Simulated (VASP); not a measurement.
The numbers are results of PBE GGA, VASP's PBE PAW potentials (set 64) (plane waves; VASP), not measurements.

VASP input:

### POSCAR
```
TiPbO3
1.0
  3.8896690000   0.0000000000   0.0000000000
  0.0000000000   3.8896690000   0.0000000000
  0.0000000000   0.0000000000   3.8896690000
Ti Pb O
1 1 3
Cartesian
  1.9448345000   1.9448345000   1.9448345000
  0.0000000000   0.0000000000   0.0000000000
  1.9448345000   0.0000000000   1.9448345000
  0.0000000000   1.9448345000   1.9448345000
  1.9448345000   1.9448345000   0.0000000000
```

KPOINTS:
```
Regular mesh
0
G
6 6 6
0 0 0
```

### INCAR
```
ALGO = Normal
EDIFF = 1E-6
ENCUT = 400
GGA = PE
ISIF = 2
ISMEAR = 0
LASPH = .TRUE.
LCHARG = .FALSE.
LMAXMIX = 4
LREAL = .FALSE.
LWAVE = .FALSE.
NELM = 100
PREC = Accurate
SIGMA = 0.01
SYSTEM = TiPbO3
```

POTCAR, in this order: Ti_sv Pb_d O (PBE.64 set). Program: vasp_std.

**Question.** What will the output report for the number of irreducible k-points (NKPTS), largest plane-wave count, number of space-group operations, FFT grid (NGX, NGY, NGZ)?

**Answer.** 
- number of irreducible k-points (NKPTS) = 20
- largest plane-wave count = 1081
- number of space-group operations = 48
- FFT grid (NGX, NGY, NGZ) = 28 × 28 × 28

The structure comes from a computed database's TiPbO3 entry (Pm-3m); how it stands against other phases isn't given here. The cell was not relaxed at this level, and its lattice constant is the entry's scaled by 0.98, so its volume is 5.9 % below the entry's.
